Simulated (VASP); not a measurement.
Level of theory: PBE0 hybrid, VASP's PBE PAW potentials (set 64) (plane waves; VASP).

VASP ran on this input.

POSCAR:
```
ZnTe
1
    0.0000000000     3.0690600000     3.0690600000
    3.0690600000     0.0000000000     3.0690600000
    3.0690600000     3.0690600000     0.0000000000
Zn Te
1 1
Direct
  0.5000000000   0.5000000000   0.5000000000
  0.2500000000   0.2500000000   0.2500000000
```

### INCAR
```
AEXX  =  0.25
ALGO  =  Normal
EDIFF  =  1E-6
ENCUT  =  300
GGA  =  PE
HFRCUT  =  -1
ISIF  =  2
ISMEAR  =  0
ISYM  =  3
LASPH  =  T
LCHARG  =  F
LHFCALC  =  T
LMAXMIX  =  4
LREAL  =  F
LWAVE  =  F
NELM  =  100
PREC  =  Accurate
PRECFOCK  =  Fast
SIGMA  =  0.01
SYSTEM  =  ZnTe
```

File KPOINTS:
```
Automatic mesh
0
Gamma
3 3 3
0.5 0.5 0.5
```

POTCAR, in this order: Zn Te (PBE.64 set). Program: vasp_std.

Task: What does the run give for the energy per atom (σ→0)?

Result: 
```json
{
  "energy per atom (σ→0)": "-3.480 eV/atom"
}
```

File OSZICAR:
```
...
DAV:  13    -0.695961681462E+01    0.63842E-05   -0.22345E-05   179   0.364E-02    0.231E-01
DAV:  14    -0.695962011794E+01   -0.33033E-05   -0.93830E-06   174   0.239E-02    0.134E-01
DAV:  15    -0.695962426200E+01   -0.41441E-05   -0.37895E-06   171   0.151E-02    0.787E-02
DAV:  16    -0.695962725977E+01   -0.29978E-05   -0.16966E-06   166   0.961E-03    0.470E-02
DAV:  17    -0.695962909746E+01   -0.18377E-05   -0.72826E-07   123   0.608E-03    0.283E-02
DAV:  18    -0.695963014692E+01   -0.10495E-05   -0.40568E-07   118   0.459E-03    0.174E-02
DAV:  19    -0.695963071522E+01   -0.56830E-06   -0.18557E-07   113   0.307E-03
   1 F= -.69596307E+01 E0= -.69596307E+01  d E =-.122073E-51
```

The structure comes from a computed database's ZnTe entry; how it stands against other phases isn't given here. The cell was not relaxed at this level. The k-mesh is coarse (spacing up to 0.59 per Å, 2π included), so the numbers may not be converged in it. The run is one of a series of settings (KPOINTS 3×3×3 Γ-centred mesh shifted by (0.5, 0.5, 0.5) against the base run), some of them coarse on purpose.
